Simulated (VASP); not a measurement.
All values below come from PBE GGA, VASP's PBE PAW potentials (set 64) (plane waves; VASP).

A VASP calculation is set up with these files.

### POSCAR
```
PbTe(100) slab
1
    4.6441063794    -0.0000000000    -0.0000000000
   -0.0000000000     4.6441063794     0.0000000000
    0.0000000000     0.0000000000    28.3857278522
Te Pb
4 4
Direct
  0.0000000000   0.5000000000   0.4421560000
  0.5000000000   0.0000000000   0.3264680000
  0.0000000000   0.5000000000   0.6735320000
  0.5000000000   0.0000000000   0.5578440000
  0.0000000000   0.5000000000   0.3264680000
  0.5000000000   0.0000000000   0.4421560000
  0.0000000000   0.5000000000   0.5578440000
  0.5000000000   0.0000000000   0.6735320000
```

**KPOINTS**
```
Automatic
0
G
 5 5 1
```

### INCAR
```
ALGO  =  Normal
DIPOL  =  0.5 0.5 0.5
EDIFF  =  1E-5
EDIFFG  =  -0.03
ENCUT  =  400
GGA  =  PE
IBRION  =  2
IDIPOL  =  3
ISIF  =  2
ISMEAR  =  0
LASPH  =  .TRUE.
LCHARG  =  .FALSE.
LDIPOL  =  .TRUE.
LMAXMIX  =  4
LREAL  =  .FALSE.
LWAVE  =  .TRUE.
NELM  =  100
NELMIN  =  4
NSW  =  50
PREC  =  Normal
SIGMA  =  0.05
SYSTEM  =  PbTe(100) slab
```

POTCAR, in this order: Te Pb_d (PBE.64 set). Program: vasp_std.

Output of the run:

OUTCAR:
```
 ion  position               nearest neighbor table
   1  0.000  0.500  0.442-   6 3.28   6 3.28   6 3.28   6 3.28   5 3.28   7 3.28
   2  0.500  0.000  0.326-   5 3.28   5 3.28   5 3.28   5 3.28   6 3.28
   3  0.000  0.500  0.674-   8 3.28   8 3.28   8 3.28   8 3.28   7 3.28
   4  0.500  0.000  0.558-   7 3.28   7 3.28   7 3.28   7 3.28   8 3.28   6 3.28
   5  0.000  0.500  0.326-   2 3.28   2 3.28   2 3.28   2 3.28   1 3.28
   6  0.500  0.000  0.442-   1 3.28   1 3.28   1 3.28   1 3.28   2 3.28   4 3.28
   7  0.000  0.500  0.558-   4 3.28   4 3.28   4 3.28   4 3.28   3 3.28   1 3.28
   8  0.500  0.000  0.674-   3 3.28   3 3.28   3 3.28   3 3.28   4 3.28
  LATTYP: Found a simple tetragonal cell.
 ALAT       =     4.6441063794
 C/A-ratio  =     6.1122044874
 Subroutine PRICEL returns:
 Original cell was already a primitive cell.
 Subroutine GETGRP returns: Found 16 space group operations
The static configuration has the point symmetry D_2d.
 The point group associated with its full space group is D_4h.
The dynamic configuration has the point symmetry D_2d.
 Subroutine INISYM returns: Found 16 space group operations
 Subroutine IBZKPT returns following result:
 Found      6 irreducible k-points:

 Following reciprocal coordinates:
            Coordinates               Weight
  0.000000  0.000000  0.000000      1.000000
  0.200000  0.000000  0.000000      4.000000
  0.400000  0.000000  0.000000      4.000000
  0.200000  0.200000  0.000000      4.000000
  0.400000  0.200000  0.000000      8.000000
  0.400000  0.400000  0.000000      4.000000
   k-points           NKPTS =      6   k-points in BZ     NKDIM =      6   number of bands    NBANDS=     48
   number of dos      NEDOS =    301   number of ions     NIONS =      8
   total plane-waves  NPLWV =  80640
   dimension x,y,z NGX =    24 NGY =   24 NGZ =  140
   dimension x,y,z NGXF=    48 NGYF=   48 NGZF=  280
   ions per type =               4   4
   PREC   = normal    normal or accurate (medium, high low for compatibility)
   ISTART =      0    job   : 0-new  1-cont  2-samecut
   ICHARG =      2    charge: 1-file 2-atom 10-const
   ISPIN  =      1    spin polarized calculation?
   LNONCOLLINEAR =      F non collinear calculations
   LSORBIT =      F    spin-orbit coupling
   INIWAV =      1    electr: 0-lowe 1-rand  2-diag
   ENCUT  =  400.0 eV  29.40 Ry    5.42 a.u.   7.57  7.57 46.29*2*pi/ulx,y,z
   NELM   =    100;   NELMIN=  4; NELMDL= -5     # of ELM steps
   EDIFF  = 0.1E-04   stopping-criterion for ELM
   LREAL  =      F    real-space projection
   NLSPLINE    = F    spline interpolate recip. space projectors
   LMAXMIX     =    4 max onsite mixed and CHGCAR
   VOSKOWN=      0    Vosko Wilk Nusair interpolation
   EDIFFG = -.3E-01   stopping-criterion for IOM
   NSW    =     50    number of steps for IOM
   NBLOCK =      1;   KBLOCK =     50    inner block; outer block
   IBRION =      2    ionic relax: 0-MD 1-quasi-New 2-CG
   NFREE  =      1    steps in history (QN), initial steepest desc. (CG)
   ISIF   =      2    stress and relaxation
   ISYM   =      2    0-nonsym 1-usesym 2-fastsym
   TEIN   =    0.0    initial temperature
   TEBEG  =    0.0;   TEEND  =   0.0 temperature during run
   SMASS  =  -3.00    Nose mass-parameter (am)
   PSTRESS=    0.0 pullay stress
   NELECT =      80.0000    total number of electrons
   EFERMI =   0.00;   METHOD = LEGACY
   ISMEAR =     0;   SIGMA  =   0.05  broadening in eV -4-tet -1-fermi 0-gaus
   IALGO  =     38    algorithm
   LDIAG  =      T    sub-space diagonalisation (order eigenvalues)
   IMIX   =      4    mixing-type and parameters
     AMIX     =   0.40;   BMIX     =  1.00
     AMIX_MAG =   1.60;   BMIX_MAG =  1.00
     AMIN     =   0.10
   GGA     = PE    functional components
   VOSKOWN =     0    Vosko Wilk Nusair interpolation
   LHFCALC =     F    Hartree Fock is set to
   LHFONE  =     F    Hartree Fock one center treatment
   AEXX    =    0.0000 exact exchange contribution
...
```

File OSZICAR:
```
...
   4 F= -.29584103E+02 E0= -.29584103E+02  d E =-.724755E-01
       N       E                     dE             d eps       ncg     rms          rms(c)
DAV:   1    -0.293021841887E+02    0.28191E+00   -0.21461E+02   736   0.629E+01    0.133E+00
DAV:   2    -0.296490585530E+02   -0.34687E+00   -0.36642E+00   680   0.104E+01    0.505E-01
DAV:   3    -0.296619785281E+02   -0.12920E-01   -0.14360E-01   840   0.245E+00    0.363E-01
DAV:   4    -0.296622645830E+02   -0.28605E-03   -0.55287E-03   752   0.476E-01    0.264E-01
DAV:   5    -0.296625190999E+02   -0.25452E-03   -0.16934E-03   704   0.329E-01    0.865E-02
DAV:   6    -0.296624564509E+02    0.62649E-04   -0.46270E-04   680   0.184E-01    0.532E-02
DAV:   7    -0.296624718357E+02   -0.15385E-04   -0.44117E-05   568   0.399E-02    0.268E-02
DAV:   8    -0.296624788214E+02   -0.69857E-05   -0.50833E-06   424   0.189E-02
   5 F= -.29662479E+02 E0= -.29662479E+02  d E =-.150851E+00
       N       E                     dE             d eps       ncg     rms          rms(c)
DAV:   1    -0.296510566344E+02    0.11415E-01   -0.49461E+00   624   0.816E+00    0.280E-01
DAV:   2    -0.296644443750E+02   -0.13388E-01   -0.14359E-01   824   0.264E+00    0.122E-01
DAV:   3    -0.296642307799E+02    0.21360E-03   -0.16092E-03   824   0.338E-01    0.784E-02
DAV:   4    -0.296641596767E+02    0.71103E-04   -0.35629E-04   704   0.167E-01    0.399E-02
DAV:   5    -0.296641707847E+02   -0.11108E-04   -0.97694E-05   664   0.104E-01    0.116E-02
DAV:   6    -0.296641742420E+02   -0.34573E-05   -0.10037E-05   424   0.323E-02
   6 F= -.29664174E+02 E0= -.29664174E+02  d E =-.152546E+00
       N       E                     dE             d eps       ncg     rms          rms(c)
DAV:   1    -0.296360986475E+02    0.28072E-01   -0.12617E+01   648   0.125E+01    0.432E-01
DAV:   2    -0.296791473933E+02   -0.43049E-01   -0.45879E-01   816   0.418E+00    0.229E-01
DAV:   3    -0.296787852174E+02    0.36218E-03   -0.51536E-03   888   0.717E-01    0.139E-01
DAV:   4    -0.296786277154E+02    0.15750E-03   -0.67192E-04   840   0.273E-01    0.953E-02
DAV:   5    -0.296785780599E+02    0.49655E-04   -0.44259E-04   736   0.273E-01    0.371E-02
DAV:   6    -0.296786007777E+02   -0.22718E-04   -0.16868E-04   744   0.111E-01    0.235E-02
DAV:   7    -0.296785982032E+02    0.25745E-05   -0.30436E-05   544   0.560E-02
   7 F= -.29678598E+02 E0= -.29678598E+02  d E =-.144240E-01
       N       E                     dE             d eps       ncg     rms          rms(c)
DAV:   1    -0.296294405438E+02    0.49160E-01   -0.16302E+01   648   0.143E+01    0.487E-01
DAV:   2    -0.296860331866E+02   -0.56593E-01   -0.59781E-01   848   0.468E+00    0.249E-01
DAV:   3    -0.296856941616E+02    0.33902E-03   -0.67186E-03   896   0.834E-01    0.155E-01
DAV:   4    -0.296855593891E+02    0.13477E-03   -0.11617E-03   712   0.285E-01    0.104E-01
DAV:   5    -0.296855165139E+02    0.42875E-04   -0.28088E-04   744   0.169E-01    0.466E-02
DAV:   6    -0.296855387650E+02   -0.22251E-04   -0.17462E-04   696   0.111E-01    0.264E-02
DAV:   7    -0.296855406039E+02   -0.18389E-05   -0.15766E-05   432   0.404E-02
   8 F= -.29685541E+02 E0= -.29685541E+02  d E =-.213664E-01
       N       E                     dE             d eps       ncg     rms          rms(c)
DAV:   1    -0.296868861636E+02   -0.13474E-02   -0.21130E+00   600   0.561E+00    0.174E-01
DAV:   2    -0.296929173583E+02   -0.60312E-02   -0.64944E-02   792   0.169E+00    0.927E-02
DAV:   3    -0.296929268684E+02   -0.95100E-05   -0.15592E-03   736   0.227E-01    0.682E-02
DAV:   4    -0.296928845601E+02    0.42308E-04   -0.10408E-04   752   0.728E-02    0.395E-02
DAV:   5    -0.296928613294E+02    0.23231E-04   -0.54606E-05   592   0.563E-02    0.177E-02
DAV:   6    -0.296928593819E+02    0.19475E-05   -0.21470E-05   496   0.291E-02
   9 F= -.29692859E+02 E0= -.29692859E+02  d E =-.731878E-02
       N       E                     dE             d eps       ncg     rms          rms(c)
DAV:   1    -0.296697394321E+02    0.23122E-01   -0.94519E+00   600   0.120E+01    0.402E-01
DAV:   2    -0.297024901567E+02   -0.32751E-01   -0.35023E-01   800   0.389E+00    0.209E-01
DAV:   3    -0.297024548297E+02    0.35327E-04   -0.77428E-03   784   0.516E-01    0.153E-01
DAV:   4    -0.297022421654E+02    0.21266E-03   -0.64753E-04   792   0.185E-01    0.907E-02
DAV:   5    -0.297021338028E+02    0.10836E-03   -0.22966E-04   656   0.116E-01    0.428E-02
DAV:   6    -0.297021230921E+02    0.10711E-04   -0.12467E-04   704   0.751E-02    0.155E-02
DAV:   7    -0.297021380818E+02   -0.14990E-04   -0.93923E-06   424   0.160E-02    0.753E-03
DAV:   8    -0.297021509426E+02   -0.12861E-04   -0.27676E-06   408   0.113E-02    0.568E-03
DAV:   9    -0.297021706912E+02   -0.19749E-04   -0.31066E-06   400   0.949E-03    0.255E-03
DAV:  10    -0.297021872216E+02   -0.16530E-04   -0.24627E-06   416   0.584E-03    0.145E-03
DAV:  11    -0.297021959280E+02   -0.87064E-05   -0.10368E-06   376   0.526E-03
  10 F= -.29702196E+02 E0= -.29702196E+02  d E =-.166553E-01
       N       E                     dE             d eps       ncg     rms          rms(c)
DAV:   1    -0.295433054584E+02    0.15888E+00   -0.37782E+01   600   0.245E+01    0.840E-01
DAV:   2    -0.296971033070E+02   -0.15380E+00   -0.16115E+00   848   0.748E+00    0.439E-01
DAV:   3    -0.296960924937E+02    0.10108E-02   -0.19976E-02   728   0.870E-01    0.322E-01
DAV:   4    -0.296951055984E+02    0.98690E-03   -0.26825E-03   784   0.370E-01    0.179E-01
DAV:   5    -0.296948309019E+02    0.27470E-03   -0.10367E-03   656   0.230E-01    0.568E-02
DAV:   6    -0.296948477850E+02   -0.16883E-04   -0.21676E-04   712   0.854E-02    0.257E-02
DAV:   7    -0.296948654760E+02   -0.17691E-04   -0.15026E-05   472   0.226E-02    0.306E-02
DAV:   8    -0.296948879095E+02   -0.22433E-04   -0.43930E-06   416   0.196E-02    0.204E-02
DAV:   9    -0.296949394005E+02   -0.51491E-04   -0.12323E-05   472   0.194E-02    0.380E-03
DAV:  10    -0.296949653802E+02   -0.25980E-04   -0.30823E-06   424   0.952E-03    0.380E-03
DAV:  11    -0.296949818033E+02   -0.16423E-04   -0.13139E-06   400   0.612E-03    0.219E-03
DAV:  12    -0.296950072935E+02   -0.25490E-04   -0.40636E-06   416   0.537E-03    0.179E-03
DAV:  13    -0.296950122848E+02   -0.49913E-05   -0.56127E-07   392   0.300E-03
  11 F= -.29695012E+02 E0= -.29695012E+02  d E =-.947168E-02
       N       E                     dE             d eps       ncg     rms          rms(c)
DAV:   1    -0.296369435090E+02    0.58064E-01   -0.18905E+01   592   0.171E+01    0.628E-01
DAV:   2    -0.297050862784E+02   -0.68143E-01   -0.73335E-01   840   0.556E+00    0.283E-01
DAV:   3    -0.297042586121E+02    0.82767E-03   -0.10624E-02   832   0.695E-01    0.199E-01
DAV:   4    -0.297038001396E+02    0.45847E-03   -0.13869E-03   768   0.265E-01    0.112E-01
DAV:   5    -0.297036492206E+02    0.15092E-03   -0.58293E-04   656   0.186E-01    0.358E-02
DAV:   6    -0.297036530490E+02   -0.38284E-05   -0.13045E-04   672   0.608E-02    0.148E-02
DAV:   7    -0.297036542390E+02   -0.11900E-05   -0.73369E-06   400   0.184E-02
  12 F= -.29703654E+02 E0= -.29703654E+02  d E =-.181136E-01
       N       E                     dE             d eps       ncg     rms          rms(c)
DAV:   1    -0.296885625455E+02    0.15091E-01   -0.60755E+00   648   0.883E+00    0.303E-01
DAV:   2    -0.297057079216E+02   -0.17145E-01   -0.18291E-01   832   0.291E+00    0.141E-01
DAV:   3    -0.297054544975E+02    0.25342E-03   -0.16905E-03   808   0.348E-01    0.861E-02
DAV:   4    -0.297053615304E+02    0.92967E-04   -0.46906E-04   704   0.197E-01    0.382E-02
DAV:   5    -0.297053747729E+02   -0.13242E-04   -0.89859E-05   632   0.904E-02    0.139E-02
DAV:   6    -0.297053807365E+02   -0.59637E-05   -0.12694E-05   424   0.326E-02
  13 F= -.29705381E+02 E0= -.29705381E+02  d E =-.172650E-02
```

### OUTCAR
```
------------------------ aborting loop because EDIFF is reached ----------------------------------------
  FORCE on cell =-STRESS in cart. coord.  units (eV):
  Direction    XX          YY          ZZ          XY          YZ          ZX
  --------------------------------------------------------------------------------------
  Total       -0.2207738     -0.2207738     -0.1228243      0.0000000      0.0000000     -0.0000000
  in kB       -0.5777684     -0.5777684     -0.3214332      0.0000000      0.0000000     -0.0000000
  external PRESSURE =      -0.4923233 kB  Pullay stress =       0.0000000 kB
  volume of cell :      612.22
      direct lattice vectors                 reciprocal lattice vectors
     4.644106379  0.000000000  0.000000000     0.215326678  0.000000000  0.000000000
     0.000000000  4.644106379  0.000000000     0.000000000  0.215326678  0.000000000
     0.000000000  0.000000000 28.385727852     0.000000000  0.000000000  0.035228972
 POSITION                                       TOTAL-FORCE (eV/Angst)
 -----------------------------------------------------------------------------------
      0.00000      2.32205     12.54668        -0.000000     -0.000000      0.005076
      2.32205      4.64411      9.22043        -0.000000      0.000000      0.016197
      0.00000      2.32205     19.16530         0.000000     -0.000000     -0.016197
      2.32205      0.00000     15.83904        -0.000000      0.000000     -0.005076
      0.00000      2.32205      9.47468        -0.000000     -0.000000     -0.007601
      2.32205      0.00000     12.33820         0.000000     -0.000000     -0.029360
      0.00000      2.32205     16.04753        -0.000000      0.000000      0.029360
      2.32205      0.00000     18.91105        -0.000000     -0.000000      0.007601
 -----------------------------------------------------------------------------------
    total drift:                                0.000000      0.000000      0.000000
  FREE ENERGIE OF THE ION-ELECTRON SYSTEM (eV)
  ---------------------------------------------------
  free  energy   TOTEN  =       -29.7053807365 eV

  energy  without entropy=      -29.7053807365  energy(sigma->0) =      -29.70538074

 reached required accuracy - stopping structural energy minimisation
```
(Selected blocks of OUTCAR.)

CONTCAR:
```
PbTe(100) slab
   1.00000000000000
     4.6441063794000002    0.0000000000000000    0.0000000000000000
     0.0000000000000000    4.6441063794000002    0.0000000000000000
     0.0000000000000000    0.0000000000000000   28.3857278521999987
  Te              Pb
     4     4
Direct
     0.0000000000000000    0.5000000000000000    0.4420067444011436
     0.5000000000000000    1.0000000000000000    0.3248262554682027
     0.0000000000000000    0.5000000000000000    0.6751737445317972
     0.5000000000000000    0.0000000000000000    0.5579932555988565
     0.0000000000000000    0.5000000000000000    0.3337831787546174
     0.5000000000000000    0.0000000000000000    0.4346621403229162
     0.0000000000000000    0.5000000000000000    0.5653378596770841
     0.5000000000000000    0.0000000000000000    0.6662168212453828
```

The cell is a thin slab with vacuum, built from PbTe (rock salt): (100) face.
